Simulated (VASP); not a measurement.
# KNaF2 (R-3m) in VASP: single point with PBE

Aim: the single point of KNaF2 with PBE.

Program: VASP 6.6.1. These are calculated values, not measurements. Logs are shortened: lines on timing, memory, paths and dates and some standing lists are left out, and cuts for length are marked.

**1. The cell of the first run**

Symmetry: R-3m, No. 166, trigonal system. Conventional cell: a = 3.478 Å, b = 3.478 Å, c = 17.447 Å, α = 90.00°, β = 90.00°, γ = 120.00°. Na (site symmetry -3m) has 6 F at 2.37 Å within 3.1 Å. Within 3.6 Å of K (site symmetry -3m) lie 6 F at 2.60 Å and 6 K at 3.48 Å and 6 Na at 3.53 Å. F (site symmetry 3m) has 3 Na at 2.37 Å and 3 K at 2.60 Å and 3 F at 3.22 Å within 3.3 Å.

**2. Single point, PBE**

The input, INCAR:

```
ALGO = Normal
EDIFF = 1E-6
ENCUT = 600
GGA = PE
GGA_COMPAT = False
ISIF = 2
ISMEAR = 0
LASPH = True
LCHARG = False
LREAL = False
LWAVE = False
NBANDS = 23
NELM = 120
PREC = Accurate
SIGMA = 0.01
```

The input, KPOINTS:

```
k-points
0
Gamma
  4 4 4
```

The input, POSCAR:

```
KNaF2
1.0
    1.7391397325      1.0040927927      5.8155052192
   -1.7391397325      1.0040927927      5.8155052192
    0.0000000000     -2.0081855854      5.8155052192
Na K F
1 1 2
Direct
    1.0000000000      0.0000000000      0.0000000000
    0.5000000000      0.5000000000      0.5000000000
    0.2610994603      0.2610994603      0.2610994603
    0.7389005397      0.7389005397      0.7389005397
```

Potentials or basis: VASP PAW PBE potentials, release 64 (Na_pv, K_sv, F).

Command:

```sh
$ cat potpaw_PBE.64/Na_pv/POTCAR potpaw_PBE.64/K_sv/POTCAR potpaw_PBE.64/F/POTCAR > POTCAR
$ mpirun -np 1 vasp_std > vasp.out
```

OUTCAR:

```text
EDIFF = 1E-6
   ENCUT = 600
   GGA = PE
   ISIF = 2
   ISMEAR = 0
   LASPH = True
   LREAL = False
   NELM = 120
   PREC = Accurate

 ion  position               nearest neighbor table
   1  0.000  0.000  0.000-
   2  0.500  0.500  0.500-   3 2.60   4 2.60   3 2.60   3 2.60   4 2.60   4 2.60
   3  0.261  0.261  0.261-   2 2.60   2 2.60   2 2.60
   4  0.739  0.739  0.739-   2 2.60   2 2.60   2 2.60

  LATTYP: Found a trigonal (rhomboedric) cell.
 ALAT       =     6.1524718854
 COS(alpha) =     0.8401915739

  Lattice vectors:

 A1 = (   1.7391397325,   1.0040927927,   5.8155052192)
 A2 = (  -1.7391397325,   1.0040927927,   5.8155052192)
 A3 = (   0.0000000000,  -2.0081855854,   5.8155052192)

Analysis of symmetry for initial positions (statically):
=====================================================================
 Subroutine PRICEL returns:
 Original cell was already a primitive cell.

 Routine SETGRP: Setting up the symmetry group for a
 trigonal (rhombohedral) supercell.

 Subroutine GETGRP returns: Found 12 space group operations
 (whereof 12 operations were pure point group operations)
 out of a pool of 12 trial point group operations.

The static configuration has the point symmetry D_3d.

Analysis of symmetry for dynamics (positions and initial velocities):
=====================================================================
 Subroutine PRICEL returns:
 Original cell was already a primitive cell.

 Routine SETGRP: Setting up the symmetry group for a
 trigonal (rhombohedral) supercell.

 Subroutine GETGRP returns: Found 12 space group operations
 (whereof 12 operations were pure point group operations)
 out of a pool of 12 trial point group operations.

The dynamic configuration has the point symmetry D_3d.

 Subroutine INISYM returns: Found 12 space group operations
 (whereof 12 operations are pure point group operations),
 and found     1 'primitive' translations

----------------------------------------------------------------------------------------

                                     Primitive cell

  volume of cell :      60.9322

  direct lattice vectors                    reciprocal lattice vectors
     1.739139732  1.004092793  5.815505219     0.287498463  0.165987315  0.057318035
    -1.739139732  1.004092793  5.815505219    -0.287498463  0.165987315  0.057318035
     0.000000000 -2.008185585  5.815505219     0.000000000 -0.331974630  0.057318035

  length of vectors
     6.152471885  6.152471885  6.152471885     0.336886497  0.336886497  0.336886497

  position of ions in fractional coordinates (direct lattice)
     0.000000000  0.000000000  0.000000000
     0.500000000  0.500000000  0.500000000
     0.261099460  0.261099460  0.261099460
     0.738900540  0.738900540  0.738900540

  ion indices of the primitive-cell ions
   primitive index   ion index
                 1           1
                 2           2
                 3           3
                 4           4

----------------------------------------------------------------------------------------

 KPOINTS: k-points

Automatic generation of k-mesh.
 Grid dimensions read from file:
 generate k-points for:    4    4    4

 Generating k-lattice:

  Cartesian coordinates                     Fractional coordinates (reciprocal lattice)
     0.071874616  0.041496829  0.014329509     0.250000000  0.000000000  0.000000000
    -0.071874616  0.041496829  0.014329509     0.000000000  0.250000000  0.000000000
     0.000000000 -0.082993657  0.014329509     0.000000000  0.000000000  0.250000000

  Length of vectors
     0.084221624  0.084221624  0.084221624

  Shift w.r.t. Gamma in fractional coordinates (k-lattice)
     0.000000000  0.000000000  0.000000000

 Subroutine IBZKPT returns following result:
 ===========================================

 Found     13 irreducible k-points:

 Following reciprocal coordinates:
            Coordinates               Weight
  0.000000  0.000000  0.000000      1.000000
  0.250000 -0.000000  0.000000      6.000000
  0.500000 -0.000000  0.000000      3.000000
  0.250000  0.250000  0.000000      6.000000
  0.500000  0.250000  0.000000     12.000000
 -0.250000  0.250000  0.000000      6.000000
  0.500000  0.500000  0.000000      3.000000
  0.250000  0.250000  0.250000      2.000000
  0.500000  0.250000  0.250000      6.000000
 -0.250000  0.250000  0.250000      6.000000
  0.500000  0.500000  0.250000      6.000000
 -0.250000  0.500000  0.250000      6.000000
  0.500000  0.500000  0.500000      1.000000
   k-points           NKPTS =     13   k-points in BZ     NKDIM =     13   number of bands    NBANDS=     23
   number of dos      NEDOS =    301   number of ions     NIONS =      4
   total plane-waves  NPLWV = 125000
   dimension x,y,z NGX =    50 NGY =   50 NGZ =   50
   dimension x,y,z NGXF=   100 NGYF=  100 NGZF=  100
   ions per type =               1   1   2
   NGX,Y,Z   is equivalent  to a cutoff of  13.51, 13.51, 13.51 a.u.
   NGXF,Y,Z  is equivalent  to a cutoff of  27.02, 27.02, 27.02 a.u.
 SYSTEM =  unknown system
   PREC   = accura    normal or accurate (medium, high low for compatibility)
   ISTART =      0    job   : 0-new  1-cont  2-samecut
   ICHARG =      2    charge: 1-file 2-atom 10-const
   ISPIN  =      1    spin polarized calculation?
   LNONCOLLINEAR =      F non collinear calculations
   LSORBIT =      F    spin-orbit coupling
   LASPH  =      T    aspherical Exc in radial PAW
   ENCUT  =  600.0 eV  44.10 Ry    6.64 a.u.  12.29 12.29 12.29*2*pi/ulx,y,z
   NELM   =    120;   NELMIN=  2; NELMDL= -5     # of ELM steps
   EDIFF  = 0.1E-05   stopping-criterion for ELM
   LREAL  =      F    real-space projection
   EDIFFG = 0.1E-04   stopping-criterion for IOM
   NSW    =      0    number of steps for IOM
   IBRION =     -1    ionic relax: 0-MD 1-quasi-New 2-CG
   NFREE  =      0    steps in history (QN), initial steepest desc. (CG)
   ISIF   =      2    stress and relaxation
   ISYM   =      2    0-nonsym 1-usesym 2-fastsym
   POTIM  = 0.5000    time-step for ionic-motion
   TEBEG  =    0.0;   TEEND  =   0.0 temperature during run
   PSTRESS=    0.0 pullay stress
   NELECT =      30.0000    total number of electrons
   NUPDOWN=      -1.0000    fix difference up-down
   EMIN   =  10.00;   EMAX   =-10.00  energy-range for DOS
   EFERMI =   0.00;   METHOD = LEGACY
   ISMEAR =     0;   SIGMA  =   0.01  broadening in eV -4-tet -1-fermi 0-gaus
   EFERMI_NEDOS =   21; number of points for ismear=-14 and -15
   IALGO  =     38    algorithm
   IMIX   =      4    mixing-type and parameters
     AMIX     =   0.40;   BMIX     =  1.00
     AMIX_MAG =   1.60;   BMIX_MAG =  1.00
  volume/ion in A,a.u.               =      15.23       102.80
  Fermi-wavevector in a.u.,A,eV,Ry     =   1.292705  2.442859 22.736523  1.671087
  Thomas-Fermi vector in A             =   2.424397
   LORBIT       =      0    0 simple, 1 ext, 2 COOP (PROOUT), +10 PAW based schemes
   GGA     = PE    functional components
   LHFCALC =     F    Hartree Fock is set to
   AEXX    =    0.0000 exact exchange contribution
   IVDW    =     0    specifies the selected vdW correction
   LEPSILON=     F    determine dielectric tensor
   LRPA    =     F    only Hartree local field effects (RPA)
 non-spin polarized calculation
 Gauss-broadening in eV      SIGMA  =   0.01
  energy-cutoff  :      600.00
  volume of cell :       60.93
 maximum number of plane-waves:      2045
 NGX is ok and might be reduce to    50
   NGX = 25   NGY = 25   NGZ = 25

 number of electron      29.9999997 magnetization

 Free energy of the ion-electron system (eV)
  ---------------------------------------------------
  ext. energy  EPLUGINS =         0.00000000
  ---------------------------------------------------
  free energy    TOTEN  =       -16.68782919 eV

  energy without entropy =      -16.68782919  energy(sigma->0) =      -16.68782919

 E-fermi :  -2.2443     XC(G=0):  -8.8838

 val. band max:       -2.3162953812   @ k =   0.0000   0.0000   0.0000
 cond. band min:       3.9211333089   @ k =   0.0000   0.0000   0.0000
 fundamental gap:      6.2374286901
 Fermi energy:        -2.2443051600

 k-point     1 :       0.0000    0.0000    0.0000
  band No.  band energies     occupation
      1     -28.5338      2.00000
      2     -21.8265      2.00000
      3     -21.4068      2.00000
      4     -21.4068      2.00000
      5     -21.2567      2.00000
      6     -20.8790      2.00000
[... 15 lines left out ...]
     22      11.0705      0.00000
     23      12.1681      0.00000

 k-point     2 :       0.2500   -0.0000    0.0000
  band No.  band energies     occupation
      1     -28.4668      2.00000
      2     -21.7419      2.00000
      3     -21.6426      2.00000
      4     -21.4147      2.00000
      5     -21.0344      2.00000
      6     -20.9284      2.00000
[... 15 lines left out ...]
     22      11.1650      0.00000
     23      12.6060      0.00000

 k-point     3 :       0.5000   -0.0000    0.0000
  band No.  band energies     occupation
      1     -28.3983      2.00000
      2     -21.8330      2.00000
      3     -21.4872      2.00000
      4     -21.4226      2.00000
      5     -21.2067      2.00000
      6     -20.8002      2.00000
[... 15 lines left out ...]
     22      12.4135      0.00000
     23      13.0739      0.00000
[... 209 lines left out ...]
 k-point    12 :      -0.2500    0.5000    0.2500
  band No.  band energies     occupation
      1     -28.3983      2.00000
      2     -21.7552      2.00000
      3     -21.6256      2.00000
      4     -21.4706      2.00000
      5     -21.0031      2.00000
      6     -20.8953      2.00000
[... 15 lines left out ...]
     22      12.6243      0.00000
     23      12.8384      0.00000

 k-point    13 :       0.5000    0.5000    0.5000
  band No.  band energies     occupation
      1     -28.5337      2.00000
      2     -21.7883      2.00000
      3     -21.4068      2.00000
      4     -21.4068      2.00000
      5     -21.3499      2.00000
      6     -20.8241      2.00000
[... 15 lines left out ...]
     22      11.0194      0.00000
     23      12.5435      0.00000

------------------------ aborting loop because EDIFF is reached ----------------------------------------

  FORCE on cell =-STRESS in cart. coord.  units (eV):
  Direction    XX          YY          ZZ          XY          YZ          ZX
  --------------------------------------------------------------------------------------
  -------------------------------------------------------------------------------------
  Total        0.9931649      0.9931649      0.9107671      0.0000000      0.0000000      0.0000000
  in kB       26.1146937     26.1146937     23.9480916      0.0000000      0.0000000      0.0000000
  external PRESSURE =      25.3924930 kB  Pullay stress =       0.0000000 kB

 VOLUME and BASIS-vectors are now :
 -----------------------------------------------------------------------------
  energy-cutoff  :      600.00
  volume of cell :       60.93
      direct lattice vectors                 reciprocal lattice vectors
     1.739139732  1.004092793  5.815505219     0.287498463  0.165987315  0.057318035
    -1.739139732  1.004092793  5.815505219    -0.287498463  0.165987315  0.057318035
     0.000000000 -2.008185585  5.815505219     0.000000000 -0.331974630  0.057318035

 POSITION                                       TOTAL-FORCE (eV/Angst)
 -----------------------------------------------------------------------------------
      0.00000      0.00000      0.00000         0.000000      0.000000      0.000000
      0.00000      0.00000      8.72326        -0.000000     -0.000000     -0.000000
      0.00000      0.00000      4.55528         0.000000     -0.000000     -0.025442
      0.00000      0.00000     12.89124         0.000000     -0.000000      0.025442
 -----------------------------------------------------------------------------------
    total drift:                                0.000000      0.000000     -0.000000

  FREE ENERGIE OF THE ION-ELECTRON SYSTEM (eV)
  ---------------------------------------------------
  free  energy   TOTEN  =       -16.6878291905 eV

  energy  without entropy=      -16.6878291905  energy(sigma->0) =      -16.68782919
```

It used 96 s of CPU time on 1 thread of Intel Xeon 8481C (shared host).

Results:

```yaml
Free_energy: -16.6878 eV
Pressure: 2.5 GPa
Largest_force: 0.025 eV/Å
Band_gap_on_the_k_mesh: 6.24 eV
```

Forces on the atoms (eV/Å):
```
Na   0.000  0.000  0.000
K    0.000  0.000  0.000
F    0.000  0.000 -0.025
F    0.000  0.000  0.025
```

Stress tensor (GPa, compression positive):
```
2.61 0.00 0.00
0.00 2.61 0.00
0.00 0.00 2.39
```

Caveat: the k points lie up to 0.53 Å⁻¹ apart. A k mesh can miss the band edges.
